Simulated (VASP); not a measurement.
A convergence study with VASP on Sb (a7): a few settings are varied, all else stays as given below, so the limit is that of these other settings. The cell's lengths are 1 % over those of the tabulated start and one atom is moved, so it is off equilibrium.

```yaml
crystal:
  lattice:
    - [3.99691, -2.17655, 0.00000]
    - [3.99691, 2.17655, 0.00000]
    - [2.81166, 0.00000, 3.57873]
  atoms:
    - { symbol: Sb, position: [0.23350, 0.23350, 0.23350] }
    - { symbol: Sb, position: [0.77408, 0.77408, 0.76650] }
```

Computed with PBE GGA, VASP's PBE PAW potentials (set 64) (plane waves; VASP). The last row used: 550 eV cut-off, 8×8×8 Γ-centred mesh, first-order Methfessel-Paxton smearing of 0.10 eV, potentials Sb.

| setting | E (eV/atom) | pressure (GPa) | largest force (eV/Å) | electronic steps |
|---|---|---|---|---|
| ALGO = Normal, EDIFF = 1E-2 | -4.1339 | 1.89 | 0.335 | 6 |
| ALGO = Normal, EDIFF = 1E-3 | -4.1334 | 1.76 | 0.349 | 8 |
| ALGO = Normal, EDIFF = 1E-4 | -4.1334 | 1.77 | 0.349 | 9 |
| ALGO = Normal, EDIFF = 1E-5 | -4.1334 | 1.77 | 0.350 | 10 |
| ALGO = Normal, EDIFF = 1E-6 | -4.1334 | 1.77 | 0.350 | 10 |
| ALGO = Normal, EDIFF = 1E-7 | -4.1334 | 1.76 | 0.350 | 11 |
| ALGO = Normal, EDIFF = 1E-8 | -4.1334 | 1.76 | 0.350 | 14 |
| ALGO = Normal, EDIFF = 1E-9 | -4.1334 | 1.76 | 0.350 | 16 |
| ALGO = Fast, EDIFF = 1E-2 | -4.1339 | 1.87 | 0.337 | 6 |
| ALGO = Fast, EDIFF = 1E-3 | -4.1334 | 1.79 | 0.356 | 8 |
| ALGO = Fast, EDIFF = 1E-4 | -4.1334 | 1.76 | 0.348 | 9 |
| ALGO = Fast, EDIFF = 1E-5 | -4.1334 | 1.76 | 0.350 | 10 |
| ALGO = Fast, EDIFF = 1E-6 | -4.1334 | 1.76 | 0.350 | 11 |
| ALGO = Fast, EDIFF = 1E-7 | -4.1334 | 1.76 | 0.350 | 13 |
| ALGO = Fast, EDIFF = 1E-8 | -4.1334 | 1.76 | 0.350 | 15 |
| ALGO = Fast, EDIFF = 1E-9 | -4.1334 | 1.76 | 0.350 | 20 |
| ALGO = All, EDIFF = 1E-2 | -4.1323 | 1.68 | 0.307 | 6 |
| ALGO = All, EDIFF = 1E-3 | -4.1334 | 1.78 | 0.352 | 8 |
| ALGO = All, EDIFF = 1E-4 | -4.1334 | 1.76 | 0.349 | 9 |
| ALGO = All, EDIFF = 1E-5 | -4.1334 | 1.76 | 0.349 | 10 |
| ALGO = All, EDIFF = 1E-6 | -4.1334 | 1.76 | 0.349 | 11 |
| ALGO = All, EDIFF = 1E-7 | -4.1334 | 1.76 | 0.349 | 12 |
| ALGO = All, EDIFF = 1E-8 | -4.1334 | 1.76 | 0.349 | 13 |
| ALGO = All, EDIFF = 1E-9 | -4.1334 | 1.76 | 0.349 | 15 |

Left out are rungs that failed or repeat a setting and relaxations that didn't move; long series are thinned to 24 rows.

The compound is Sb in the a7 structure. The cell was not relaxed at this level, forces remain on its atoms.
